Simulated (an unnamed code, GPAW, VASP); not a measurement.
**CrB (Cmcm, 4 atoms in the cell) computed with different codes at matched settings**

Self-consistent single point.

```yaml
crystal:
  lattice:
    - [1.45169, -3.89914, 0.00000]
    - [1.45169, 3.89914, 0.00000]
    - [0.00000, 0.00000, 2.90195]
  atoms:
    - { symbol: Cr, position: [0.85462, 0.14538, 0.75000] }
    - { symbol: Cr, position: [0.14538, 0.85462, 0.25000] }
    - { symbol: B, position: [0.56494, 0.43506, 0.75000] }
    - { symbol: B, position: [0.43506, 0.56494, 0.25000] }
```

All programs got the same cell, k-point mesh and kind of occupations (in the unnamed code's words: kpoints.mp_grid.grid = 8 8 8; scf.occupations.method = fermi_dirac; scf.occupations.width = 0.1 eV); potentials, basis and cutoffs are each program's usual ones.

```json
[
 {"code": "GPAW", "model": "PBEsol, GPAW PAW datasets PBEsol (made by gpaw-setup)", "pressure (GPa)": "–", "largest force (eV/Å)": "0.080", "cutoff": "950 eV"},
 {"code": "VASP", "model": "PBEsol, VASP's PBE PAW potentials (set 64)", "pressure (GPa)": "-3.73", "largest force (eV/Å)": "0.051", "cutoff": "400 eV"},
 {"code": "unnamed code", "model": "PBEsol, default PAW files made with PBE", "pressure (GPa)": "-2.91", "largest force (eV/Å)": "0.037", "cutoff": "default"}
]
```

A dash marks a value that a program does not give, or that is left out as unsure.

The spread over the programs that give each value: pressure within 0.82 GPa; largest force within 0.043 eV/Å.

The starting cell comes from a database of computed structures (which also holds hypothetical and non-ambient phases and stackings), without a prior relaxation at this level. On the unnamed code's run: Spin polarisation is off.

Task: Why do the programs differ, and what cannot be compared?

Result: Differences of this kind can come from the potentials, where these differ, and from what each basis and cutoff leave unconverged. The valence holds different numbers of electrons (GPAW 18, VASP 30, the unnamed code 34). The zero of total energies and Fermi levels follows the potentials and each program's conventions, so they are not compared here. The unnamed code's pressure is given at a fixed set of plane waves, as the other plane-wave codes print theirs; with its correction for the finite basis it is -2.71 GPa. The pressure of GPAW is left out: its cutoff lies under the one at which its stress was checked.

VASP's run is marked for a possible Pulay error in its stress at this cutoff; no cutoff test was made.

Left out of this page: Quantum ESPRESSO, ABINIT, CP2K, Elk, FLEUR and SIESTA (not drawn, or without a comparable value).

Keys are those of the unnamed code.
